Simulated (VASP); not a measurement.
# Bi2Te3 in VASP: single point with PBE

Aim: the single point of Bi2Te3 with PBE.

All numbers are computed with VASP 6.6.1; they aren't measurements. Logs are shortened: lines on timing, memory, paths and dates and some standing lists are left out, and cuts for length are marked.

### 1 The cell of the first run

The cell holds a slab with vacuum, 5 atoms: a = 4.426 Å, b = 4.426 Å, c = 38.300 Å, α = 90.00°, β = 90.00°, γ = 120.00°.

### 2 Single point, PBE

The input, INCAR:

```
  PREC = Accurate
  ENCUT = 520
  EDIFF = 1E-7
  ISMEAR = 0
  SIGMA = 0.01
  LREAL = F
  LASPH = T
  NELM = 100
  ALGO = Normal
  ISIF = 2
  LWAVE = F
  LCHARG = F
  LDIPOL = T
  IDIPOL = 3
  DIPOL = 0.5 0.5 0.500
  GGA = PE
  NBANDS = 32
  LUSENCCL = F
```

The input, KPOINTS:

```
Automatic mesh
0
Gamma
  6 6 1
```

The input, POSCAR:

```
Bi2Te3
1.0
    4.4255494105      0.0000000000      0.0000000000
   -2.2127747053      3.8326382152      0.0000000000
    0.0000000000      0.0000000000     38.3000000000
Te Bi
3 2
Direct
    0.0000000000      0.0000000000      0.5000000000
    0.6666666667      0.3333333333      0.5988334388
    0.3333333333      0.6666666667      0.4011665612
    0.3333333333      0.6666666667      0.5538264211
    0.6666666667      0.3333333333      0.4461735789
```

Potentials or basis: VASP PAW PBE potentials, release 64 (Te, Bi_d).

Command:

```
cat potpaw_PBE.64/Te/POTCAR potpaw_PBE.64/Bi_d/POTCAR > POTCAR
mpirun -np 1 vasp_std > vasp.out
```

OUTCAR:

```text
PREC = Accurate
   ENCUT = 520
   EDIFF = 1E-7
   ISMEAR = 0
   LREAL = F
   LASPH = T
   NELM = 100
   ISIF = 2
   GGA = PE

 ion  position               nearest neighbor table
   1  0.000  0.000  0.500-   4 3.28   5 3.28   5 3.28   4 3.28   5 3.28   4 3.28
   2  0.667  0.333  0.599-   4 3.08   4 3.08   4 3.08
   3  0.333  0.667  0.401-   5 3.08   5 3.08   5 3.08
   4  0.333  0.667  0.554-   2 3.08   2 3.08   2 3.08   1 3.28   1 3.28   1 3.28
   5  0.667  0.333  0.446-   3 3.08   3 3.08   3 3.08   1 3.28   1 3.28   1 3.28

  LATTYP: Found a hexagonal cell.
 ALAT       =     4.4255494105
 C/A-ratio  =     8.6542927098

  Lattice vectors:

 A1 = (   4.4255494105,   0.0000000000,   0.0000000000)
 A2 = (  -2.2127747053,   3.8326382152,   0.0000000000)
 A3 = (   0.0000000000,   0.0000000000,  38.3000000000)

Analysis of symmetry for initial positions (statically):
=====================================================================
 Subroutine PRICEL returns:
 Original cell was already a primitive cell.

 Routine SETGRP: Setting up the symmetry group for a
 hexagonal supercell.

 Subroutine GETGRP returns: Found 12 space group operations
 (whereof 12 operations were pure point group operations)
 out of a pool of 24 trial point group operations.

The static configuration has the point symmetry D_3d.

Analysis of symmetry for dynamics (positions and initial velocities):
=====================================================================
 Subroutine PRICEL returns:
 Original cell was already a primitive cell.

 Routine SETGRP: Setting up the symmetry group for a
 hexagonal supercell.

 Subroutine GETGRP returns: Found 12 space group operations
 (whereof 12 operations were pure point group operations)
 out of a pool of 24 trial point group operations.

The dynamic configuration has the point symmetry D_3d.

 Subroutine INISYM returns: Found 12 space group operations
 (whereof 12 operations are pure point group operations),
 and found     1 'primitive' translations

----------------------------------------------------------------------------------------

                                     Primitive cell

  volume of cell :     649.6266

  direct lattice vectors                    reciprocal lattice vectors
     4.425549411  0.000000000  0.000000000     0.225960645  0.130458439 -0.000000000
    -2.212774705  3.832638215  0.000000000     0.000000000  0.260916879  0.000000000
     0.000000000  0.000000000 38.300000000     0.000000000 -0.000000000  0.026109661

  length of vectors
     4.425549411  4.425549411 38.300000000     0.260916879  0.260916879  0.026109661

  position of ions in fractional coordinates (direct lattice)
     0.000000000  0.000000000  0.500000000
     0.666666667  0.333333333  0.598833439
     0.333333333  0.666666667  0.401166561
     0.333333333  0.666666667  0.553826421
     0.666666667  0.333333333  0.446173579

  ion indices of the primitive-cell ions
   primitive index   ion index
                 1           1
                 2           2
                 3           3
                 4           4
                 5           5

----------------------------------------------------------------------------------------

 KPOINTS: Automatic mesh

Automatic generation of k-mesh.
 Grid dimensions read from file:
 generate k-points for:    6    6    1

 Generating k-lattice:

  Cartesian coordinates                     Fractional coordinates (reciprocal lattice)
     0.037660108  0.021743073 -0.000000000     0.166666667  0.000000000  0.000000000
     0.000000000  0.043486146  0.000000000     0.000000000  0.166666667  0.000000000
     0.000000000 -0.000000000  0.026109661     0.000000000  0.000000000  1.000000000

  Length of vectors
     0.043486146  0.043486146  0.026109661

  Shift w.r.t. Gamma in fractional coordinates (k-lattice)
     0.000000000  0.000000000  0.000000000

 Subroutine IBZKPT returns following result:
 ===========================================

 Found      7 irreducible k-points:

 Following reciprocal coordinates:
            Coordinates               Weight
  0.000000  0.000000  0.000000      1.000000
  0.166667  0.000000  0.000000      6.000000
  0.333333  0.000000  0.000000      6.000000
  0.500000  0.000000  0.000000      3.000000
  0.166667  0.166667  0.000000      6.000000
  0.333333  0.166667  0.000000     12.000000
  0.333333  0.333333  0.000000      2.000000
   k-points           NKPTS =      7   k-points in BZ     NKDIM =      7   number of bands    NBANDS=     32
   number of dos      NEDOS =    301   number of ions     NIONS =      5
   total plane-waves  NPLWV = 373248
   dimension x,y,z NGX =    36 NGY =   36 NGZ =  288
   dimension x,y,z NGXF=    72 NGYF=   72 NGZF=  576
   ions per type =               3   2
   NGX,Y,Z   is equivalent  to a cutoff of  13.52, 13.52, 12.50 a.u.
   NGXF,Y,Z  is equivalent  to a cutoff of  27.05, 27.05, 25.00 a.u.
 SYSTEM =  unknown system
   PREC   = accura    normal or accurate (medium, high low for compatibility)
   ISTART =      0    job   : 0-new  1-cont  2-samecut
   ICHARG =      2    charge: 1-file 2-atom 10-const
   ISPIN  =      1    spin polarized calculation?
   LNONCOLLINEAR =      F non collinear calculations
   LSORBIT =      F    spin-orbit coupling
   LASPH  =      T    aspherical Exc in radial PAW
   ENCUT  =  520.0 eV  38.22 Ry    6.18 a.u.   8.23  8.23 71.21*2*pi/ulx,y,z
   NELM   =    100;   NELMIN=  2; NELMDL= -5     # of ELM steps
   EDIFF  = 0.1E-06   stopping-criterion for ELM
   LREAL  =      F    real-space projection
   EDIFFG = 0.1E-05   stopping-criterion for IOM
   NSW    =      0    number of steps for IOM
   IBRION =     -1    ionic relax: 0-MD 1-quasi-New 2-CG
   NFREE  =      0    steps in history (QN), initial steepest desc. (CG)
   ISIF   =      2    stress and relaxation
   ISYM   =      2    0-nonsym 1-usesym 2-fastsym
   POTIM  = 0.5000    time-step for ionic-motion
   TEBEG  =    0.0;   TEEND  =   0.0 temperature during run
   PSTRESS=    0.0 pullay stress
   NELECT =      48.0000    total number of electrons
   NUPDOWN=      -1.0000    fix difference up-down
   EMIN   =  10.00;   EMAX   =-10.00  energy-range for DOS
   EFERMI =   0.00;   METHOD = LEGACY
   ISMEAR =     0;   SIGMA  =   0.01  broadening in eV -4-tet -1-fermi 0-gaus
   EFERMI_NEDOS =   21; number of points for ismear=-14 and -15
   IALGO  =     38    algorithm
   IMIX   =      4    mixing-type and parameters
     AMIX     =   0.40;   BMIX     =  1.00
     AMIX_MAG =   1.60;   BMIX_MAG =  1.00
  volume/ion in A,a.u.               =     129.93       876.78
  Fermi-wavevector in a.u.,A,eV,Ry     =   0.686964  1.298174  6.420855  0.471920
  Thomas-Fermi vector in A             =   1.767343
   LORBIT       =      0    0 simple, 1 ext, 2 COOP (PROOUT), +10 PAW based schemes
   GGA     = PE    functional components
   LHFCALC =     F    Hartree Fock is set to
   AEXX    =    0.0000 exact exchange contribution
   IVDW    =     0    specifies the selected vdW correction
   LEPSILON=     F    determine dielectric tensor
   LRPA    =     F    only Hartree local field effects (RPA)
 non-spin polarized calculation
 Gauss-broadening in eV      SIGMA  =   0.01
  energy-cutoff  :      520.00
  volume of cell :      649.63
 maximum number of plane-waves:     17538
 NGX is ok and might be reduce to    36
   NGX = 17   NGY = 17   NGZ =143

 number of electron      48.0000016 magnetization

 dipolmoment           0.000000      0.000000     -0.000000 electrons x Angstroem

 Free energy of the ion-electron system (eV)
  ---------------------------------------------------
  ext. energy  EPLUGINS =         0.00000000
  ---------------------------------------------------
  free energy    TOTEN  =       -18.35262487 eV

  energy without entropy =      -18.35262487  energy(sigma->0) =      -18.35262487

 E-fermi :  -2.5516     XC(G=0):  -2.7905

 val. band max:       -2.6152066347   @ k =   0.1667   0.0000   0.0000
 cond. band min:      -1.6341511826   @ k =   0.0000   0.0000   0.0000
 fundamental gap:      0.9810554521
 Fermi energy:        -2.5515810806

 k-point     1 :       0.0000    0.0000    0.0000
  band No.  band energies     occupation
      1     -25.2084      2.00000
      2     -25.2084      2.00000
      3     -25.2073      2.00000
      4     -25.2073      2.00000
      5     -25.2025      2.00000
      6     -25.2014      2.00000
[... 24 lines left out ...]
     31       2.3140      0.00000
     32       2.3827      0.00000

 k-point     2 :       0.1667    0.0000    0.0000
  band No.  band energies     occupation
      1     -25.2101      2.00000
      2     -25.2088      2.00000
      3     -25.2058      2.00000
      4     -25.2048      2.00000
      5     -25.2012      2.00000
      6     -25.2000      2.00000
[... 24 lines left out ...]
     31       2.4055      0.00000
     32       2.6632      0.00000

 k-point     3 :       0.3333    0.0000    0.0000
  band No.  band energies     occupation
      1     -25.2144      2.00000
      2     -25.2126      2.00000
      3     -25.2032      2.00000
      4     -25.2030      2.00000
      5     -25.2015      2.00000
      6     -25.2011      2.00000
[... 24 lines left out ...]
     31       1.7620      0.00000
     32       3.1373      0.00000

 k-point     4 :       0.5000    0.0000    0.0000
  band No.  band energies     occupation
      1     -25.2168      2.00000
      2     -25.2148      2.00000
      3     -25.2041      2.00000
      4     -25.2032      2.00000
      5     -25.2022      2.00000
      6     -25.2009      2.00000
[... 24 lines left out ...]
     31       1.8887      0.00000
     32       3.2380      0.00000

 k-point     5 :       0.1667    0.1667    0.0000
  band No.  band energies     occupation
      1     -25.2117      2.00000
      2     -25.2105      2.00000
      3     -25.2042      2.00000
      4     -25.2039      2.00000
      5     -25.2009      2.00000
      6     -25.2007      2.00000
[... 24 lines left out ...]
     31       2.5610      0.00000
     32       2.6146      0.00000

 k-point     6 :       0.3333    0.1667    0.0000
  band No.  band energies     occupation
      1     -25.2139      2.00000
      2     -25.2123      2.00000
      3     -25.2049      2.00000
      4     -25.2027      2.00000
      5     -25.2021      2.00000
      6     -25.2005      2.00000
[... 24 lines left out ...]
     31       2.1256      0.00000
     32       3.3874      0.00000

 k-point     7 :       0.3333    0.3333    0.0000
  band No.  band energies     occupation
      1     -25.2103      2.00000
      2     -25.2103      2.00000
      3     -25.2086      2.00000
      4     -25.2046      2.00000
      5     -25.1978      2.00000
      6     -25.1978      2.00000
[... 24 lines left out ...]
     31       3.8226      0.00000
     32       3.8226      0.00000

------------------------ aborting loop because EDIFF is reached ----------------------------------------

 vacuum level on the upper side and lower side of the slab       (xc-potential included)        -0.007        -0.007

  FORCE on cell =-STRESS in cart. coord.  units (eV):
  Direction    XX          YY          ZZ          XY          YZ          ZX
  --------------------------------------------------------------------------------------
  -------------------------------------------------------------------------------------
  Total        0.0098350      0.0098350      0.0073015     -0.0000000     -0.0000000      0.0000000
  in kB        0.0242562      0.0242562      0.0180077     -0.0000000     -0.0000000      0.0000000
  external PRESSURE =       0.0221734 kB  Pullay stress =       0.0000000 kB

 VOLUME and BASIS-vectors are now :
 -----------------------------------------------------------------------------
  energy-cutoff  :      520.00
  volume of cell :      649.63
      direct lattice vectors                 reciprocal lattice vectors
     4.425549411  0.000000000  0.000000000     0.225960645  0.130458439 -0.000000000
    -2.212774705  3.832638215  0.000000000     0.000000000  0.260916879  0.000000000
     0.000000000  0.000000000 38.300000000     0.000000000 -0.000000000  0.026109661

 POSITION                                       TOTAL-FORCE (eV/Angst)
 -----------------------------------------------------------------------------------
      0.00000      0.00000     19.15000         0.000000      0.000000      0.000000
      2.21277      1.27755     22.93532         0.000000      0.000000      0.009835
     -0.00000      2.55509     15.36468        -0.000000      0.000000     -0.009835
     -0.00000      2.55509     21.21155        -0.000000      0.000000     -0.007507
      2.21277      1.27755     17.08845         0.000000     -0.000000      0.007507
 -----------------------------------------------------------------------------------
    total drift:                                0.000000     -0.000000      0.000000

  FREE ENERGIE OF THE ION-ELECTRON SYSTEM (eV)
  ---------------------------------------------------
  free  energy   TOTEN  =       -18.3526248713 eV

  energy  without entropy=      -18.3526248713  energy(sigma->0) =      -18.35262487

 vacuum level on the upper side and lower side of the slab         2.859         2.859
```

It used 47 s of CPU time on 1 × NVIDIA H100 80GB with 1 thread of AMD EPYC 7R13 Processor (Zen 3), with other jobs on the host.

Results:

- Free energy: -18.3526 eV
- Largest force: 0.010 eV/Å
- Band gap on the k mesh: 0.98 eV, indirect (least direct gap 1.22 eV)

Forces on the atoms (eV/Å):
```
Te   0.000  0.000  0.000
Te   0.000  0.000  0.010
Te   0.000  0.000 -0.010
Bi   0.000  0.000 -0.008
Bi   0.000  0.000  0.008
```

Caveat: spin-orbit coupling is left out, which moves the levels of the heavy elements.
